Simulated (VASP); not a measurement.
# NbWS4 (P-6m2) in VASP: a series of runs

Runs on NbWS4. Level: PBE. Tasks: single point, relaxation of cell and atoms.

All numbers are computed with VASP 6.6.1; they aren't measurements. Logs are shortened: lines on timing, memory, paths and dates and some standing lists are left out, and cuts for length are marked.

## 1. The structure

The structure is hexagonal, space group P-6m2 (No. 187). The conventional cell has a = 3.264 Å, b = 3.264 Å, c = 13.588 Å, α = 90.00°, β = 90.00°, γ = 120.00°. Nb (site symmetry -6m2) is surrounded by 6 S at 2.46 Å. W (site symmetry -6m2) has 6 S at 2.44 Å as nearest neighbours. S (site symmetry 3m) is surrounded by 3 Nb at 2.46 Å. S (site symmetry 3m) is surrounded by 3 W at 2.44 Å.

The cell was built by a generator and needn't be a form met in nature.

## 2. Single point, PBE

The input, INCAR:

```
SYSTEM = NbWS4
  ALGO = Fast
  EDIFF = 1E-5
  ENCUT = 520
  GGA = PE
  ISIF = 2
  ISMEAR = 0
  KPAR = 4
  LASPH = .TRUE.
  LCHARG = .FALSE.
  LREAL = Auto
  LWAVE = .FALSE.
  NBANDS = 63
  NELM = 80
  PREC = Normal
  SIGMA = 0.15
```

The input, KPOINTS:

```
k-points
0
G
  4 4 2
  0 0 0
```

The input, POSCAR:

```
NbWS4
1.0
    6.5271340000      0.0000000000      0.0000000000
   -1.6317830000      2.8263320000      0.0000000000
    0.0000000000      0.0000000000     13.5877700000
Nb W S
2 2 8
Direct
    0.0000000000      0.0000000000      0.0000000000
    0.5000000000      0.0000000000      0.0000000000
    0.1666665000      0.6666670000      0.5000000000
    0.6666665000      0.6666670000      0.5000000000
    0.1666665000      0.6666670000      0.1169620000
    0.6666665000      0.6666670000      0.1169620000
    0.1666665000      0.6666670000      0.8830380000
    0.6666665000      0.6666670000      0.8830380000
    0.0000000000      0.0000000000      0.3864090000
    0.5000000000      0.0000000000      0.3864090000
    0.0000000000      0.0000000000      0.6135910000
    0.5000000000      0.0000000000      0.6135910000
```

Potentials or basis: VASP PAW PBE potentials, release 64 (Nb_sv, W_sv, S).

The run is started by

```bash
> cat potpaw_PBE.64/Nb_sv/POTCAR potpaw_PBE.64/W_sv/POTCAR potpaw_PBE.64/S/POTCAR > POTCAR
> mpirun -np 4 vasp_std > vasp.out
```

OUTCAR:

```text
SYSTEM = NbWS4
   EDIFF = 1E-5
   ENCUT = 520
   GGA = PE
   ISIF = 2
   ISMEAR = 0
   LASPH = .TRUE.
   LREAL = Auto
   NELM = 80
   PREC = Normal

 ion  position               nearest neighbor table
   1  0.000  0.000  0.000-   5 2.46   7 2.46   5 2.46   7 2.46   6 2.46   8 2.46
   2  0.500  0.000  0.000-   6 2.46   8 2.46   6 2.46   8 2.46   7 2.46   5 2.46
   3  0.167  0.667  0.500-   9 2.44  11 2.44   9 2.44  11 2.44  10 2.44  12 2.44   4 3.26   4 3.26
                             4 3.26   4 3.26
   4  0.667  0.667  0.500-  10 2.44  12 2.44  10 2.44  12 2.44  11 2.44   9 2.44   3 3.26   3 3.26
                             3 3.26   3 3.26
   5  0.167  0.667  0.117-   1 2.46   1 2.46   2 2.46
   6  0.667  0.667  0.117-   2 2.46   2 2.46   1 2.46
   7  0.167  0.667  0.883-   1 2.46   1 2.46   2 2.46
   8  0.667  0.667  0.883-   2 2.46   2 2.46   1 2.46
   9  0.000  0.000  0.386-   3 2.44   3 2.44   4 2.44
  10  0.500  0.000  0.386-   4 2.44   4 2.44   3 2.44
  11  0.000  0.000  0.614-   3 2.44   3 2.44   4 2.44
  12  0.500  0.000  0.614-   4 2.44   4 2.44   3 2.44

  Warning from LATTYP: Monoclinic adjustment (A1->A3, A2->A1, A3->A2)!
  LATTYP: Found a simple orthorhombic cell.
 ALAT       =     3.2635668115
 B/A-ratio  =     1.7320510512
 C/A-ratio  =     4.1634722942

  Lattice vectors:

 A1 = (   1.6317830000,  -2.8263320000,   0.0000000000)
 A2 = (   4.8953510000,   2.8263320000,   0.0000000000)
 A3 = (   0.0000000000,   0.0000000000,  13.5877700000)

Analysis of symmetry for initial positions (statically):
=====================================================================
 Subroutine PRICEL returns following result:

  LATTYP: Found a hexagonal cell.
 ALAT       =     3.2635670000
 C/A-ratio  =     4.1634720537

  Lattice vectors:

 A1 = (   3.2635670000,   0.0000000000,   0.0000000000)
 A2 = (  -1.6317830000,   2.8263320000,   0.0000000000)
 A3 = (   0.0000000000,   0.0000000000,  13.5877700000)

   2 primitive cells build up your supercell.

 Routine SETGRP: Setting up the symmetry group for a
 simple orthorhombic supercell.

 Subroutine GETGRP returns: Found  4 space group operations
 (whereof  4 operations were pure point group operations)
 out of a pool of  8 trial point group operations.

The static configuration has the point symmetry C_2v.

Analysis of symmetry for dynamics (positions and initial velocities):
=====================================================================
 Subroutine PRICEL returns following result:

  LATTYP: Found a hexagonal cell.
 ALAT       =     3.2635670000
 C/A-ratio  =     4.1634720537

  Lattice vectors:

 A1 = (   3.2635670000,   0.0000000000,   0.0000000000)
 A2 = (  -1.6317830000,   2.8263320000,   0.0000000000)
 A3 = (   0.0000000000,   0.0000000000,  13.5877700000)

   2 primitive cells build up your supercell.

 Routine SETGRP: Setting up the symmetry group for a
 simple orthorhombic supercell.

 Subroutine GETGRP returns: Found  4 space group operations
 (whereof  4 operations were pure point group operations)
 out of a pool of  8 trial point group operations.

The dynamic configuration has the point symmetry C_2v.

 Subroutine INISYM returns: Found  4 space group operations
 (whereof  4 operations are pure point group operations),
 and found     2 'primitive' translations

----------------------------------------------------------------------------------------

                                     Primitive cell

  volume of cell :     125.3326

  direct lattice vectors                    reciprocal lattice vectors
     3.263567000  0.000000000  0.000000000     0.306413198  0.176907683  0.000000000
    -1.631783000  2.826332000  0.000000000     0.000000000  0.353815475  0.000000000
     0.000000000  0.000000000 13.587770000     0.000000000  0.000000000  0.073595594

  length of vectors
     3.263567000  3.263566812 13.587770000     0.353815455  0.353815475  0.073595594

  position of ions in fractional coordinates (direct lattice)
     0.000000000  0.000000000  0.000000000
     0.333333000  0.666667000  0.500000000
     0.333333000  0.666667000  0.116962000
     0.333333000  0.666667000  0.883038000
     0.000000000  0.000000000  0.386409000
     0.000000000  0.000000000  0.613591000

  ion indices of the primitive-cell ions
   primitive index   ion index
                 1           1
                 2           3
                 3           5
                 4           7
                 5           9
                 6          11

----------------------------------------------------------------------------------------

 KPOINTS: k-points

Automatic generation of k-mesh.
 Grid dimensions read from file:
 generate k-points for:    4    4    2

 Generating k-lattice:

  Cartesian coordinates                     Fractional coordinates (reciprocal lattice)
     0.038301650  0.022113460  0.000000000     0.250000000  0.000000000  0.000000000
     0.000000000  0.088453869  0.000000000     0.000000000  0.250000000  0.000000000
     0.000000000  0.000000000  0.036797797     0.000000000  0.000000000  0.500000000

  Length of vectors
     0.044226932  0.088453869  0.036797797

  Shift w.r.t. Gamma in fractional coordinates (k-lattice)
     0.000000000  0.000000000  0.000000000

 Subroutine IBZKPT returns following result:
 ===========================================

 Found     18 irreducible k-points:

 Following reciprocal coordinates:
            Coordinates               Weight
  0.000000  0.000000  0.000000      1.000000
  0.250000  0.000000  0.000000      2.000000
  0.500000  0.000000  0.000000      1.000000
  0.000000  0.250000  0.000000      4.000000
  0.250000  0.250000  0.000000      2.000000
 -0.250000  0.250000  0.000000      2.000000
[... 10 lines left out ...]
  0.250000  0.500000  0.500000      2.000000
  0.500000  0.500000  0.500000      1.000000
   k-points           NKPTS =     18   k-points in BZ     NKDIM =     18   number of bands    NBANDS=     63
   number of dos      NEDOS =    301   number of ions     NIONS =     12
   total plane-waves  NPLWV =  51840
   dimension x,y,z NGX =    36 NGY =   18 NGZ =   80
   dimension x,y,z NGXF=    72 NGYF=   36 NGZF=  160
   ions per type =               2   2   8
   NGX,Y,Z   is equivalent  to a cutoff of   9.17,  9.17,  9.79 a.u.
   NGXF,Y,Z  is equivalent  to a cutoff of  18.34, 18.34, 19.58 a.u.
 SYSTEM =  NbWS4
   PREC   = normal    normal or accurate (medium, high low for compatibility)
   ISTART =      0    job   : 0-new  1-cont  2-samecut
   ICHARG =      2    charge: 1-file 2-atom 10-const
   ISPIN  =      1    spin polarized calculation?
   LNONCOLLINEAR =      F non collinear calculations
   LSORBIT =      F    spin-orbit coupling
   LASPH  =      T    aspherical Exc in radial PAW
   ENCUT  =  520.0 eV  38.22 Ry    6.18 a.u.  12.14  6.07 25.26*2*pi/ulx,y,z
   NELM   =     80;   NELMIN=  2; NELMDL= -5     # of ELM steps
   EDIFF  = 0.1E-04   stopping-criterion for ELM
   LREAL  =      T    real-space projection
   EDIFFG = 0.1E-03   stopping-criterion for IOM
   NSW    =      0    number of steps for IOM
   IBRION =     -1    ionic relax: 0-MD 1-quasi-New 2-CG
   NFREE  =      0    steps in history (QN), initial steepest desc. (CG)
   ISIF   =      2    stress and relaxation
   ISYM   =      2    0-nonsym 1-usesym 2-fastsym
   POTIM  = 0.5000    time-step for ionic-motion
   TEBEG  =    0.0;   TEEND  =   0.0 temperature during run
   PSTRESS=    0.0 pullay stress
   NELECT =     102.0000    total number of electrons
   NUPDOWN=      -1.0000    fix difference up-down
   EMIN   =  10.00;   EMAX   =-10.00  energy-range for DOS
   EFERMI =   0.00;   METHOD = LEGACY
   ISMEAR =     0;   SIGMA  =   0.15  broadening in eV -4-tet -1-fermi 0-gaus
   EFERMI_NEDOS =   21; number of points for ismear=-14 and -15
   IALGO  =     68    algorithm
   IMIX   =      4    mixing-type and parameters
     AMIX     =   0.40;   BMIX     =  1.00
     AMIX_MAG =   1.60;   BMIX_MAG =  1.00
  volume/ion in A,a.u.               =      20.89       140.96
  Fermi-wavevector in a.u.,A,eV,Ry     =   1.213138  2.292499 20.023751  1.471704
  Thomas-Fermi vector in A             =   2.348600
   LORBIT       =      0    0 simple, 1 ext, 2 COOP (PROOUT), +10 PAW based schemes
   GGA     = PE    functional components
   LHFCALC =     F    Hartree Fock is set to
   AEXX    =    0.0000 exact exchange contribution
   IVDW    =     0    specifies the selected vdW correction
   LEPSILON=     F    determine dielectric tensor
   LRPA    =     F    only Hartree local field effects (RPA)
 non-spin polarized calculation
 RMM-DIIS sequential band-by-band and
 Gauss-broadening in eV      SIGMA  =   0.15
  energy-cutoff  :      520.00
  volume of cell :      250.67
 maximum number of plane-waves:      6796
   NGX = 25   NGY = 13   NGZ = 51

 number of electron     101.9999944 magnetization

 Free energy of the ion-electron system (eV)
  ---------------------------------------------------
  ext. energy  EPLUGINS =         0.00000000
  ---------------------------------------------------
  free energy    TOTEN  =       -90.46713970 eV

  energy without entropy =      -90.38180127  energy(sigma->0) =      -90.42447049

 E-fermi :   5.3027     XC(G=0):  -9.8753

 val. band max:        5.2281727805   @ k =   0.5000   0.0000   0.5000
 cond. band min:       5.3306953641   @ k =   0.2500   0.5000   0.0000
 fundamental gap:      0.1025225835
 Fermi energy:         5.3027454857

 k-point     1 :       0.0000    0.0000    0.0000
  band No.  band energies     occupation
      1     -69.1428      2.00000
      2     -69.1313      2.00000
      3     -49.5339      2.00000
      4     -49.4871      2.00000
      5     -33.5016      2.00000
      6     -33.3257      2.00000
[... 1177 lines left out ...]
     62       9.1279      0.00000
     63       9.1479      0.00000

------------------------ aborting loop because EDIFF is reached ----------------------------------------

  FORCE on cell =-STRESS in cart. coord.  units (eV):
  Direction    XX          YY          ZZ          XY          YZ          ZX
  --------------------------------------------------------------------------------------
  -------------------------------------------------------------------------------------
  Total       -0.2854185      0.1071051      0.3242447     -0.3399353      0.0000000      0.0000000
  in kB       -1.8243109      0.6845839      2.0724763     -2.1727659      0.0000000      0.0000000
  external PRESSURE =       0.3109164 kB  Pullay stress =       0.0000000 kB

 VOLUME and BASIS-vectors are now :
 -----------------------------------------------------------------------------
  energy-cutoff  :      520.00
  volume of cell :      250.67
      direct lattice vectors                 reciprocal lattice vectors
     6.527134000  0.000000000  0.000000000     0.153206599  0.088453842  0.000000000
    -1.631783000  2.826332000  0.000000000     0.000000000  0.353815475  0.000000000
     0.000000000  0.000000000 13.587770000     0.000000000  0.000000000  0.073595594

 POSITION                                       TOTAL-FORCE (eV/Angst)
 -----------------------------------------------------------------------------------
      0.00000      0.00000      0.00000        -0.149044     -0.086051     -0.000000
      3.26357      0.00000      0.00000        -0.149044     -0.086051     -0.000000
     -0.00000      1.88422      6.79389        -0.019679     -0.011361     -0.000000
      3.26357      1.88422      6.79389        -0.019679     -0.011361     -0.000000
     -0.00000      1.88422      1.58925         0.074171      0.042823      0.054892
      3.26357      1.88422      1.58925         0.074171      0.042823      0.054892
     -0.00000      1.88422     11.99852         0.074171      0.042823     -0.054892
      3.26357      1.88422     11.99852         0.074171      0.042823     -0.054892
      0.00000      0.00000      5.25044         0.010190      0.005883      0.013236
      3.26357      0.00000      5.25044         0.010190      0.005883      0.013236
      0.00000      0.00000      8.33733         0.010190      0.005883     -0.013236
      3.26357      0.00000      8.33733         0.010190      0.005883     -0.013236
 -----------------------------------------------------------------------------------
    total drift:                                0.002884     -0.006271     -0.000000

  FREE ENERGIE OF THE ION-ELECTRON SYSTEM (eV)
  ---------------------------------------------------
  free  energy   TOTEN  =       -90.4671397050 eV

  energy  without entropy=      -90.3818012708  energy(sigma->0) =      -90.42447049
```

It took 65 s on 4 MPI ranks of Intel Xeon Platinum 8488C (Sapphire Rapids), shared host; peak memory 0.33 GiB.

Results:

```yaml
Free_energy: -90.4671 eV
Pressure: 0.0 GPa
Largest_force: 0.172 eV/Å
Band_gap_on_the_k_mesh: none (metal or under the smearing width)
```

Forces in eV/Å, atoms in the order of the input:
```
Nb  -0.149 -0.086  0.000
Nb  -0.149 -0.086  0.000
W   -0.020 -0.011  0.000
W   -0.020 -0.011  0.000
S    0.074  0.043  0.055
S    0.074  0.043  0.055
S    0.074  0.043 -0.055
S    0.074  0.043 -0.055
S    0.010  0.006  0.013
S    0.010  0.006  0.013
S    0.010  0.006 -0.013
S    0.010  0.006 -0.013
```

Caveat: the k mesh is coarse (spacing up to 0.56 Å⁻¹), so the values aren't converged; this functional lacks dispersion, which binds the layers, so the pressure and a relaxed spacing across them are unreliable.

## 3. Relaxation of cell and atoms, PBE

This run uses another cell than the first one, of 21.81 Å³/atom, 1.044 times its volume.

The input, INCAR:

```
PREC = Normal
ENCUT = 520
EDIFF = 1E-5
ISMEAR = 0
SIGMA = 0.15
LREAL = Auto
LASPH = True
NELM = 80
ALGO = Fast
ISIF = 3
LWAVE = False
LCHARG = False
GGA = PE
IBRION = 2
NSW = 110
EDIFFG = -0.03
ISYM = 0
KPAR = 4
```

The input, KPOINTS:

```
regular mesh
0
Gamma
  4 4 2
```

The input, POSCAR:

```
NbWS4
1.0
    6.5492316000      0.0787173300     -0.0455231600
   -1.6032217900      2.8902685900      0.0114091300
   -0.0947672000      0.0001362500     13.7370847500
Nb W S
2 2 8
Direct
    0.9934444800      0.9890535100      0.9945180300
    0.5007118800      0.0176167300      0.0002282000
    0.1737692000      0.6797574500      0.4994113400
    0.6449139100      0.6209185900      0.5021070600
    0.1809406600      0.6814119500      0.1151001100
    0.6668287600      0.6747227200      0.1176374400
    0.1683490900      0.6764279400      0.8813264000
    0.6608803300      0.6492785600      0.8824695300
    0.9980264200      0.0079850400      0.3910388400
    0.5071875400      0.0130231000      0.3903538100
    0.9856264000      0.9953885700      0.6128001100
    0.5072308100      0.0127351700      0.6139444700
```

Potentials or basis: VASP PAW PBE potentials, release 64 (Nb_sv, W_sv, S).

The run is started by

```bash
> cat potpaw_PBE.64/Nb_sv/POTCAR potpaw_PBE.64/W_sv/POTCAR potpaw_PBE.64/S/POTCAR > POTCAR
> mpirun -np 4 vasp_std > vasp.out
```

It took 8.1 min on 4 MPI ranks of Intel Xeon Platinum 8488C (Sapphire Rapids), shared host; peak memory 0.37 GiB.

The run converged. Its results:

- Free energy: -90.4751 eV
- Relaxed volume: 21.07 Å³/atom
- Relaxed cell: a = 6.528 Å, b = 3.264 Å, c = 13.704 Å, α = 90.04°, β = 90.22°, γ = 120.04°
- Space group after relaxing (to 0.05 Å): Pm (No. 6)
- Energy gained by relaxing: 53.0 meV/atom
- Ionic steps: 14
- Pressure after relaxing: 0.0 GPa
- Largest force after relaxing: 0.030 eV/Å
- Band gap on the k mesh: none (metal or under the smearing width)

Forces in eV/Å, atoms in the order of the input:
```
Nb  -0.008 -0.007  0.020
Nb   0.001  0.021 -0.016
W    0.014  0.012 -0.003
W   -0.020 -0.010  0.020
S    0.005  0.000 -0.011
S   -0.004 -0.003  0.002
S   -0.011 -0.001  0.023
S    0.010 -0.012 -0.008
S    0.021 -0.002 -0.013
S   -0.010  0.001 -0.023
S    0.011 -0.012  0.002
S   -0.009  0.013  0.006
```

Step by step:
| step | energy change (eV) | largest force (eV/Å) | pressure (GPa) | volume (Å³) |
| --- | --- | --- | --- | --- |
| 1 | 0.0000 | 3.1508 | -3.19 | 261.75 |
| 2 | -0.3960 | 1.7598 | 4.97 | 245.60 |
| 3 | -0.5027 | 1.0295 | 2.01 | 250.47 |
| 4 | -0.5560 | 0.8895 | -2.07 | 256.15 |
| 5 | -0.5942 | 0.4200 | -0.55 | 253.88 |
| 6 | -0.6261 | 0.2297 | 0.07 | 252.64 |
| 7 | -0.6279 | 0.2198 | 0.27 | 252.28 |
| 8 | -0.6330 | 0.1319 | -0.20 | 253.17 |
| 9 | -0.6331 | 0.1040 | -0.18 | 253.06 |
| 10 | -0.6345 | 0.0874 | 0.16 | 252.55 |
| 11 | -0.6346 | 0.0747 | 0.14 | 252.64 |
| 12 | -0.6353 | 0.0565 | -0.08 | 252.98 |
| 13 | -0.6353 | 0.0579 | -0.08 | 252.95 |
| 14 | -0.6359 | 0.0299 | -0.02 | 252.79 |

Final structure:
```yaml
crystal:
  lattice:
    - [6.52764, -0.00234, -0.01311]
    - [-1.63308, 2.82656, -0.00122]
    - [-0.02607, -0.02136, 13.70396]
  atoms:
    - { symbol: Nb, position: [0.99399, 0.99705, 0.99830] }
    - { symbol: Nb, position: [0.50419, 0.00643, 0.99887] }
    - { symbol: W, position: [0.16360, 0.66632, 0.50161] }
    - { symbol: W, position: [0.66401, 0.66589, 0.50151] }
    - { symbol: S, position: [0.17008, 0.67364, 0.11345] }
    - { symbol: S, position: [0.66892, 0.67213, 0.11601] }
    - { symbol: S, position: [0.16838, 0.67077, 0.88353] }
    - { symbol: S, position: [0.66551, 0.66812, 0.88142] }
    - { symbol: S, position: [0.99571, 0.99814, 0.38899] }
    - { symbol: S, position: [0.49592, 0.99710, 0.38904] }
    - { symbol: S, position: [0.99871, 0.00209, 0.61416] }
    - { symbol: S, position: [0.49889, 0.00064, 0.61405] }
```

Levels at points of the mesh, in eV from the Fermi level:
```tsv
k point	band 48	band 49	band 50	band 51	band 52	band 53	band 54	band 55
(0.00, 0.00, 0.00)	-0.99	-0.85	-0.18	-0.13	0.83	2.21	2.39	2.40
(0.50, 0.00, 0.00)	-1.06	-1.01	-1.01	-0.12	-0.09	2.05	2.07	2.12
(0.00, 0.50, 0.00)	-1.15	-0.89	-0.83	-0.17	-0.09	2.20	2.21	2.66
(0.50, 0.50, 0.00)	-1.34	-0.93	-0.92	-0.06	0.25	1.96	1.98	2.57
(0.00, 0.00, 0.50)	-0.99	-0.85	-0.17	0.07	0.79	2.21	2.39	2.40
(0.50, 0.00, 0.50)	-1.15	-0.99	-0.98	-0.11	-0.09	2.12	2.13	2.16
(0.00, 0.50, 0.50)	-1.14	-0.89	-0.83	-0.17	-0.09	2.20	2.21	2.66
(0.50, 0.50, 0.50)	-1.35	-0.93	-0.91	-0.06	0.25	1.98	1.99	2.65
```

Caveat: the k mesh is coarse (spacing up to 0.54 Å⁻¹), so the values aren't converged.
